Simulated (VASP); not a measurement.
# SiNi3Mo2 (R-3m) in VASP: notebook

SiNi3Mo2 is run at these levels: PBE; tasks: single point.

Everything below comes from runs of VASP 6.6.1. Logs are shortened: lines on timing, memory, paths and dates and some standing lists are left out, and cuts for length are marked.

**1. The cell of the first run**

It takes space group R-3m (No. 166, trigonal). The conventional cell has a = 3.971 Å, b = 3.971 Å, c = 17.509 Å, α = 90.00°, β = 90.00°, γ = 120.00°. Si (site symmetry -3m) has 6 Ni at 2.35 Å and 6 Mo at 3.05 Å within 3.1 Å. Ni (site symmetry 3m) has 3 Si at 2.35 Å and 4 Ni at 2.39 to 2.53 Å and 4 Mo at 2.55 to 2.73 Å within 3.1 Å. Ni (site symmetry -3m) has 2 Ni at 2.39 Å and 6 Mo at 2.46 Å within 3.2 Å. Within 3.3 Å of Mo (site symmetry 3m) lie 7 Ni at 2.46 to 2.73 Å and 3 Mo at 2.92 Å and 3 Si at 3.05 Å.

The cell was built from a structure type or drawn by symmetry, and may not be a known phase.

**2. Single point, PBE, collinear spin, ferromagnetic start**

INCAR reads:

```
SYSTEM = SiNi3Mo2
ALGO = Normal ; EDIFF = 1E-6
ENCUT = 600 ; GGA = PE
GGA_COMPAT = .FALSE. ; ISIF = 2
ISMEAR = 0 ; ISPIN = 2
LASPH = .TRUE. ; LCHARG = .FALSE.
LMAXMIX = 4 ; LORBIT = 11
LREAL = .FALSE. ; LWAVE = .FALSE.
MAGMOM = 0 2 2 2 0 0 ; NBANDS = 44
NELM = 200 ; PREC = Accurate
SIGMA = 0.1
```

KPOINTS reads:

```
k-points
0
G
  6 6 6
  0 0 0
```

POSCAR reads:

```
SiNi3Mo2
1.0
    1.9854723961      1.1463130224      5.8363214577
   -1.9854723961      1.1463130224      5.8363214577
    0.0000000000     -2.2926260447      5.8363214577
Si Ni Mo
1 3 2
Direct
    0.5000000000      0.5000000000      0.5000000000
    0.1364145151      0.1364145151      0.1364145151
    0.8635854849      0.8635854849      0.8635854849
    0.0000000000      0.0000000000      0.0000000000
    0.7181129868      0.7181129868      0.7181129868
    0.2818870132      0.2818870132      0.2818870132
```

Potentials or basis: VASP PAW PBE potentials, release 64 (Si, Ni, Mo_sv).

On the command line:

```bash
$ cat potpaw_PBE.64/Si/POTCAR potpaw_PBE.64/Ni/POTCAR potpaw_PBE.64/Mo_sv/POTCAR > POTCAR
$ mpirun -np 1 vasp_std > vasp.out
```

OUTCAR:

```text
SYSTEM = SiNi3Mo2
   EDIFF = 1E-6
   ENCUT = 600
   GGA = PE
   ISIF = 2
   ISMEAR = 0
   ISPIN = 2
   LASPH = .TRUE.
   LORBIT = 11
   LREAL = .FALSE.
   NELM = 200
   PREC = Accurate

 ion  position               nearest neighbor table
   1  0.500  0.500  0.500-   2 2.35   2 2.35   3 2.35   3 2.35   2 2.35   3 2.35   6 3.05   5 3.05
                             6 3.05   5 3.05   6 3.05   5 3.05
   2  0.136  0.136  0.136-   1 2.35   1 2.35   1 2.35   4 2.39   3 2.53   3 2.53   3 2.53   6 2.55
                             5 2.73   5 2.73   5 2.73
   3  0.864  0.864  0.864-   1 2.35   1 2.35   1 2.35   4 2.39   2 2.53   2 2.53   2 2.53   5 2.55
                             6 2.73   6 2.73   6 2.73
   4  0.000  0.000  0.000-   2 2.39   3 2.39   5 2.46   5 2.46   6 2.46   6 2.46   5 2.46   6 2.46

   5  0.718  0.718  0.718-   4 2.46   4 2.46   4 2.46   3 2.55   2 2.73   2 2.73   2 2.73   6 2.92
                             6 2.92   6 2.92   1 3.05   1 3.05   1 3.05
   6  0.282  0.282  0.282-   4 2.46   4 2.46   4 2.46   2 2.55   3 2.73   3 2.73   3 2.73   5 2.92
                             5 2.92   5 2.92   1 3.05   1 3.05   1 3.05

  LATTYP: Found a trigonal (rhomboedric) cell.
 ALAT       =     6.2704690685
 COS(alpha) =     0.7994800245

  Lattice vectors:

 A1 = (   1.9854723961,   1.1463130224,   5.8363214577)
 A2 = (  -1.9854723961,   1.1463130224,   5.8363214577)
 A3 = (   0.0000000000,  -2.2926260447,   5.8363214577)

Analysis of symmetry for initial positions (statically):
=====================================================================
 Subroutine PRICEL returns:
 Original cell was already a primitive cell.

 Routine SETGRP: Setting up the symmetry group for a
 trigonal (rhombohedral) supercell.

 Subroutine GETGRP returns: Found 12 space group operations
 (whereof 12 operations were pure point group operations)
 out of a pool of 12 trial point group operations.

The static configuration has the point symmetry D_3d.

Analysis of symmetry for dynamics (positions and initial velocities):
=====================================================================
 Subroutine PRICEL returns:
 Original cell was already a primitive cell.

 Routine SETGRP: Setting up the symmetry group for a
 trigonal (rhombohedral) supercell.

 Subroutine GETGRP returns: Found 12 space group operations
 (whereof 12 operations were pure point group operations)
 out of a pool of 12 trial point group operations.

The dynamic configuration has the point symmetry D_3d.

Analysis of structural, dynamic, and magnetic symmetry:
=====================================================================
 Subroutine PRICEL returns:
 Original cell was already a primitive cell.

 Routine SETGRP: Setting up the symmetry group for a
 trigonal (rhombohedral) supercell.

 Subroutine GETGRP returns: Found 12 space group operations
 (whereof 12 operations were pure point group operations)
 out of a pool of 12 trial point group operations.

The overall configuration has the point symmetry D_3d.

 Subroutine INISYM returns: Found 12 space group operations
 (whereof 12 operations are pure point group operations),
 and found     1 'primitive' translations

----------------------------------------------------------------------------------------

                                     Primitive cell

  volume of cell :      79.6999

  direct lattice vectors                    reciprocal lattice vectors
     1.985472396  1.146313022  5.836321458     0.251829238  0.145393678  0.057113601
    -1.985472396  1.146313022  5.836321458    -0.251829238  0.145393678  0.057113601
     0.000000000 -2.292626045  5.836321458     0.000000000 -0.290787356  0.057113601

  length of vectors
     6.270469068  6.270469068  6.270469068     0.296343129  0.296343129  0.296343129

  position of ions in fractional coordinates (direct lattice)
     0.500000000  0.500000000  0.500000000
     0.136414515  0.136414515  0.136414515
     0.863585485  0.863585485  0.863585485
     0.000000000  0.000000000  0.000000000
     0.718112987  0.718112987  0.718112987
     0.281887013  0.281887013  0.281887013

  ion indices of the primitive-cell ions
   primitive index   ion index
                 1           1
                 2           2
[... 57 lines left out ...]
 [... further k-points ...]
   k-points           NKPTS =     32   k-points in BZ     NKDIM =     32   number of bands    NBANDS=     44
   number of dos      NEDOS =    301   number of ions     NIONS =      6
   total plane-waves  NPLWV = 125000
   dimension x,y,z NGX =    50 NGY =   50 NGZ =   50
   dimension x,y,z NGXF=   100 NGYF=  100 NGZF=  100
   ions per type =               1   3   2
   NGX,Y,Z   is equivalent  to a cutoff of  13.26, 13.26, 13.26 a.u.
   NGXF,Y,Z  is equivalent  to a cutoff of  26.51, 26.51, 26.51 a.u.
 SYSTEM =  SiNi3Mo2
   PREC   = accura    normal or accurate (medium, high low for compatibility)
   ISTART =      0    job   : 0-new  1-cont  2-samecut
   ICHARG =      2    charge: 1-file 2-atom 10-const
   ISPIN  =      2    spin polarized calculation?
   LNONCOLLINEAR =      F non collinear calculations
   LSORBIT =      F    spin-orbit coupling
   LASPH  =      T    aspherical Exc in radial PAW
   ENCUT  =  600.0 eV  44.10 Ry    6.64 a.u.  12.52 12.52 12.52*2*pi/ulx,y,z
   NELM   =    200;   NELMIN=  2; NELMDL= -5     # of ELM steps
   EDIFF  = 0.1E-05   stopping-criterion for ELM
   LREAL  =      F    real-space projection
   EDIFFG = 0.1E-04   stopping-criterion for IOM
   NSW    =      0    number of steps for IOM
   IBRION =     -1    ionic relax: 0-MD 1-quasi-New 2-CG
   NFREE  =      0    steps in history (QN), initial steepest desc. (CG)
   ISIF   =      2    stress and relaxation
   ISYM   =      2    0-nonsym 1-usesym 2-fastsym
   POTIM  = 0.5000    time-step for ionic-motion
   TEBEG  =    0.0;   TEEND  =   0.0 temperature during run
   PSTRESS=    0.0 pullay stress
   NELECT =      62.0000    total number of electrons
   NUPDOWN=      -1.0000    fix difference up-down
   EMIN   =  10.00;   EMAX   =-10.00  energy-range for DOS
   EFERMI =   0.00;   METHOD = LEGACY
   ISMEAR =     0;   SIGMA  =   0.10  broadening in eV -4-tet -1-fermi 0-gaus
   EFERMI_NEDOS =   21; number of points for ismear=-14 and -15
   IALGO  =     38    algorithm
   IMIX   =      4    mixing-type and parameters
     AMIX     =   0.40;   BMIX     =  1.00
     AMIX_MAG =   1.60;   BMIX_MAG =  1.00
  volume/ion in A,a.u.               =      13.28        89.64
  Fermi-wavevector in a.u.,A,eV,Ry     =   1.505634  2.845237 30.843525  2.266935
  Thomas-Fermi vector in A             =   2.616457
   LORBIT       =     11    0 simple, 1 ext, 2 COOP (PROOUT), +10 PAW based schemes
   GGA     = PE    functional components
   LHFCALC =     F    Hartree Fock is set to
   AEXX    =    0.0000 exact exchange contribution
   IVDW    =     0    specifies the selected vdW correction
   LEPSILON=     F    determine dielectric tensor
   LRPA    =     F    only Hartree local field effects (RPA)
 spin polarized calculation
 Gauss-broadening in eV      SIGMA  =   0.10
  energy-cutoff  :      600.00
  volume of cell :       79.70
 maximum number of plane-waves:      2672
   NGX = 25   NGY = 25   NGZ = 25

 number of electron      61.9999992 magnetization       0.0009386

 Free energy of the ion-electron system (eV)
  ---------------------------------------------------
  ext. energy  EPLUGINS =         0.00000000
  ---------------------------------------------------
  free energy    TOTEN  =       -43.37393166 eV

  energy without entropy =      -43.33592542  energy(sigma->0) =      -43.35492854

 E-fermi :  10.5434     XC(G=0): -12.7720

 val. band max:       10.5253455164   @ k =  -0.3333  -0.3333   0.1667
 cond. band min:      10.5485666768   @ k =  -0.3333   0.5000   0.1667
 fundamental gap:      0.0232211604
 Fermi energy:        10.5434280214

 spin component 1

 k-point     1 :       0.0000    0.0000    0.0000
  band No.  band energies     occupation
      1     -50.5988      1.00000
      2     -50.5209      1.00000
      3     -24.7969      1.00000
      4     -24.7176      1.00000
      5     -24.7176      1.00000
      6     -24.5465      1.00000
[... 1093 lines left out ...]
     42      17.2462      0.00000
     43      18.1192      0.00000

 [... further k-points ...]

 spin component 2

 k-point     1 :       0.0000    0.0000    0.0000
  band No.  band energies     occupation
      1     -50.5986      1.00000
      2     -50.5207      1.00000
      3     -24.7968      1.00000
      4     -24.7173      1.00000
      5     -24.7173      1.00000
      6     -24.5464      1.00000
[... 1093 lines left out ...]
     42      17.2463      0.00000
     43      18.1193      0.00000

 [... further k-points ...]

 [bands above 43 left out]

------------------------ aborting loop because EDIFF is reached ----------------------------------------

  FORCE on cell =-STRESS in cart. coord.  units (eV):
  Direction    XX          YY          ZZ          XY          YZ          ZX
  --------------------------------------------------------------------------------------
  -------------------------------------------------------------------------------------
  Total       -0.0352481     -0.0352481     -0.0053012      0.0000000     -0.0000000      0.0000000
  in kB       -0.7085794     -0.7085794     -0.1065688      0.0000000     -0.0000000      0.0000000
  external PRESSURE =      -0.5079092 kB  Pullay stress =       0.0000000 kB

 VOLUME and BASIS-vectors are now :
 -----------------------------------------------------------------------------
  energy-cutoff  :      600.00
  volume of cell :       79.70
      direct lattice vectors                 reciprocal lattice vectors
     1.985472396  1.146313022  5.836321458     0.251829238  0.145393678  0.057113601
    -1.985472396  1.146313022  5.836321458    -0.251829238  0.145393678  0.057113601
     0.000000000 -2.292626045  5.836321458     0.000000000 -0.290787356  0.057113601

 POSITION                                       TOTAL-FORCE (eV/Angst)
 -----------------------------------------------------------------------------------
      0.00000      0.00000      8.75448        -0.000000     -0.000000      0.000000
      0.00000      0.00000      2.38848         0.000000     -0.000000     -0.027672
      0.00000      0.00000     15.12049         0.000000      0.000000      0.027672
      0.00000      0.00000      0.00000         0.000000     -0.000000      0.000000
      0.00000      0.00000     12.57341         0.000000     -0.000000     -0.035866
      0.00000      0.00000      4.93555         0.000000      0.000000      0.035866
 -----------------------------------------------------------------------------------
    total drift:                                0.000000      0.000000     -0.000000

  FREE ENERGIE OF THE ION-ELECTRON SYSTEM (eV)
  ---------------------------------------------------
  free  energy   TOTEN  =       -43.3739316578 eV

  energy  without entropy=      -43.3359254183  energy(sigma->0) =      -43.35492854

 total charge

# of ion       s       p       d       tot
------------------------------------------
    1        0.728   0.850   0.000   1.577
    2        0.518   0.633   8.408   9.560
    3        0.518   0.633   8.408   9.560
    4        0.635   0.673   8.347   9.655
    5        2.333   6.156   3.833  12.323
    6        2.333   6.156   3.833  12.323
--------------------------------------------------
tot          7.065  15.101  32.831  54.997

 magnetization (x)

# of ion       s       p       d       tot
------------------------------------------
    1       -0.000  -0.000   0.000  -0.000
    2       -0.000   0.000   0.000   0.000
    3       -0.000   0.000   0.000   0.000
    4       -0.000   0.000   0.000   0.000
    5        0.000   0.000   0.000   0.000
    6        0.000   0.000   0.000   0.000
--------------------------------------------------
tot         -0.000   0.000   0.001   0.001
```

It took 7.3 min on 1 thread of Intel Xeon 6975P-C (Granite Rapids), shared host; peak memory 0.58 GiB.

What came out:

| Quantity | Value |
| --- | --- |
| Free energy | -43.3739 eV |
| Pressure | -0.1 GPa |
| Largest force | 0.036 eV/Å |
| Band gap on the k mesh | zero (filled and empty bands overlap) |
| Net moment | 0.00 μB per cell |
| Valence electrons inside the program's atomic spheres | Si 1.58; Ni 9.56, 9.65 (each value once); Mo 12.32 |

Forces in eV/Å, atoms in the order of the input:
```
Si   0.000  0.000  0.000
Ni   0.000  0.000 -0.028
Ni   0.000  0.000  0.028
Ni   0.000  0.000  0.000
Mo   0.000  0.000 -0.036
Mo   0.000  0.000  0.036
```

Levels at points of the mesh, in eV from the Fermi level:
Spin up:
| k point | band 28 | band 29 | band 30 | band 31 | band 32 | band 33 | band 34 | band 35 |
| --- | --- | --- | --- | --- | --- | --- | --- | --- |
| (0.00, 0.00, 0.00) | -1.15 | -0.19 | -0.19 | 0.58 | 1.41 | 1.45 | 1.45 | 1.80 |
| (0.50, 0.00, 0.00) | -1.13 | -0.91 | -0.31 | -0.26 | 0.22 | 0.31 | 0.58 | 1.08 |
| (0.50, 0.50, 0.00) | -1.40 | -0.75 | -0.27 | -0.15 | 0.13 | 0.45 | 0.64 | 1.06 |
| (0.50, 0.50, 0.50) | -1.36 | 0.13 | 0.13 | 0.59 | 0.59 | 1.36 | 1.39 | 1.39 |
Spin down:
```
           k point  band 27  band 28  band 29  band 30  band 31  band 32  band 33  band 34  band 35  band 36
(0.00, 0.00, 0.00)    -1.15    -1.15    -0.19    -0.19     0.58     1.41     1.45     1.45     1.80     1.80
(0.50, 0.00, 0.00)    -1.19    -1.13    -0.91    -0.31    -0.26     0.22     0.31     0.58     1.08     1.50
(0.50, 0.50, 0.00)    -1.40    -1.40    -0.75    -0.27    -0.15     0.13     0.45     0.64     1.06     1.20
(0.50, 0.50, 0.50)    -1.36    -1.36     0.13     0.13     0.59     0.59     1.36     1.39     1.39     1.99
```

Caveat: the moments typed at the start vanished in this run.

**3. Single point, PBE**

INCAR reads:

```
PREC = Accurate
ENCUT = 600
EDIFF = 1E-6
ISMEAR = 0
SIGMA = 0.1
LREAL = F
LASPH = T
NELM = 120
ALGO = Normal
ISIF = 2
LWAVE = F
LCHARG = T
GGA = PE
LELF = T
LVHAR = T
NBANDS = 40
GGA_COMPAT = F
```

KPOINTS reads:

```
Automatic mesh
0
Gamma
  12 12 12
```

POSCAR reads:

```
SiNi3Mo2
1.0
    1.9379951757      1.1189020364      6.1216452902
   -1.9379951757      1.1189020364      6.1216452902
    0.0000000000     -2.2378040728      6.1216452902
Si Ni Mo
1 3 2
Direct
    0.5000000000      0.5000000000      0.5000000000
    0.1328161632      0.1328161632      0.1328161632
    0.8671838368      0.8671838368      0.8671838368
    0.0000000000      0.0000000000      0.0000000000
    0.7262777273      0.7262777273      0.7262777273
    0.2737222727      0.2737222727      0.2737222727
```

Potentials or basis: VASP PAW PBE potentials, release 64 (Si, Ni, Mo_sv).

On the command line:

```bash
$ cat potpaw_PBE.64/Si/POTCAR potpaw_PBE.64/Ni/POTCAR potpaw_PBE.64/Mo_sv/POTCAR > POTCAR
$ mpirun -np 1 vasp_std > vasp.out
```

Wall time 21 min (1 thread of Intel Xeon 6975P-C (Granite Rapids), shared host); peak memory 0.85 GiB.

It converged, with:

```
Free energy            : -43.4383 eV
Pressure               : -0.1 GPa
Largest force          : 0.027 eV/Å
Band gap on the k mesh : zero (bands 31 and 32 overlap by 0.97 eV)
```

Forces on the atoms (eV/Å):
```
Si   0.000  0.000  0.000
Ni   0.000  0.000 -0.027
Ni   0.000  0.000  0.027
Ni   0.000  0.000  0.000
Mo   0.000  0.000  0.000
Mo   0.000  0.000  0.000
```

Levels at points of the mesh, in eV from the Fermi level:
```
           k point  band 28  band 29  band 30  band 31  band 32  band 33  band 34  band 35
(0.00, 0.00, 0.00)    -0.83    -0.16    -0.16     0.78     0.81     1.21     1.21     1.22
(0.50, 0.00, 0.00)    -1.32    -1.23    -0.36    -0.26     0.04     0.08     0.52     1.23
(0.50, 0.50, 0.00)    -1.60    -1.08    -0.22    -0.17    -0.11     0.58     0.73     0.96
(0.50, 0.50, 0.50)    -1.38     0.27     0.27     0.31     0.31     0.50     1.21     1.21
```

Spin polarisation is off, so any magnetic state and its effect on volume and gap are missing.

The gap in the log of VASP goes by the Fermi energy; the results here count the filled bands.